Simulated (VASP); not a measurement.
## Na3Sb in VASP 6.6.1, single-point calculation

INCAR

```
IBRION = -1
NBANDS = 21
LREAL = .FALSE.
LWAVE = .FALSE.
ISIF = 2
EDIFF = 1E-7
NSW = 0
ISMEAR = -1
NELM = 99
LCHARG = .FALSE.
ENCUT = 520
ISPIN = 2
LASPH = .TRUE.
PREC = Accurate
SIGMA = 0.02
MAGMOM = -0.5 0.5 0.5 0.5
METAGGA = MBJ
```

KPOINTS

```
KPOINTS created by Atomic Simulation Environment
0
Gamma
6 6 6
0 0 0
```

POSCAR

```
Na Sb
 1.0000000000000000
     0.0000000000000000    3.7308466765345996    3.7308466765345996
     3.7308466765345996   -0.0000000000000000    3.7308466765345996
     3.7308466765345996    3.7308466765345996   -0.0000000000000000
 Na  Sb
   3   1
Cartesian
  1.8654233382673002  1.8654233382673002  1.8654233382673002
  5.5962700148018998  5.5962700148018989  5.5962700148018989
  3.7308466765346004  3.7308466765346004  3.7308466765346004
 -0.0000000000000000  0.0000000000000000 -0.0000000000000000
```

The recommended PBE PAW datasets give the neutral cell 26 valence electrons.

Command

```
mpirun -np 1 vasp_std
```

OSZICAR

```
N       E                     dE             d eps       ncg     rms          rms(c)
DAV:   1     0.582523048320E+03    0.58252E+03   -0.12876E+04  1352   0.122E+03
DAV:   2     0.378165184475E+03   -0.20436E+03   -0.20029E+03  1409   0.349E+02
DAV:   3     0.366021597685E+03   -0.12144E+02   -0.12051E+02  1595   0.971E+01
DAV:   4     0.365773489972E+03   -0.24811E+00   -0.24802E+00  1558   0.138E+01
DAV:   5     0.365766592914E+03   -0.68971E-02   -0.68969E-02  1619   0.235E+00    0.680E+00
DAV:   6     0.363732569780E+03   -0.20340E+01   -0.98384E+00  1646   0.227E+01    0.386E+00
DAV:   7     0.364682137249E+03    0.94957E+00   -0.16084E+00  1359   0.716E+00    0.210E+00
DAV:   8     0.364792036184E+03    0.10990E+00   -0.53585E-01  1359   0.368E+00    0.169E+00
DAV:   9     0.365142424750E+03    0.35039E+00   -0.22740E-01  1460   0.206E+00    0.167E+00
DAV:  10     0.365258860255E+03    0.11644E+00   -0.58638E-02  1444   0.195E+00    0.172E+00
...
DAV:  40     0.365831865943E+03   -0.95652E-05   -0.47959E-10   747   0.186E-04    0.104E-05
DAV:  41     0.365831865467E+03   -0.47554E-06   -0.70374E-11   747   0.721E-05    0.111E-05
DAV:  42     0.365831864744E+03   -0.72374E-06   -0.17466E-11   732   0.447E-05    0.499E-06
DAV:  43     0.365831873081E+03    0.83372E-05   -0.23510E-11   747   0.420E-05    0.107E-05
DAV:  44     0.365831867411E+03   -0.56697E-05   -0.29401E-11   737   0.535E-05    0.574E-06
DAV:  45     0.365831869349E+03    0.19380E-05   -0.17552E-11   747   0.297E-05    0.185E-06
DAV:  46     0.365831867610E+03   -0.17392E-05   -0.15330E-12   742   0.146E-05    0.176E-06
DAV:  47     0.365831868556E+03    0.94605E-06   -0.12552E-13   747   0.111E-05    0.861E-07
DAV:  48     0.365831868569E+03    0.12968E-07    0.26533E-12   737   0.555E-06
   1 F= 0.36583187E+03 E0= 0.36583187E+03  d E =-.625471E-12  mag=    -0.0000
```

Standard output (part)

```
POSCAR found type information on POSCAR NaSb
 POSCAR found :  2 types and       4 ions
 LDA part: xc-table for (None), standard interpolation
 POSCAR, INCAR and KPOINTS ok, starting setup
 WAVECAR not read
 entering main loop
```

It converged. Results: magnetic moment of the cell 0.00 μB.

The MBJ potential has no energy functional, so only its levels carry meaning.

On sound settings PBE gives a gap of 0.50 eV on its mesh and a pressure of 0.7 GPa for the intended cell.

The run took about 5.1 min on one core of a shared host (Intel Xeon Platinum 8488C) and held 0.33 GiB at most.
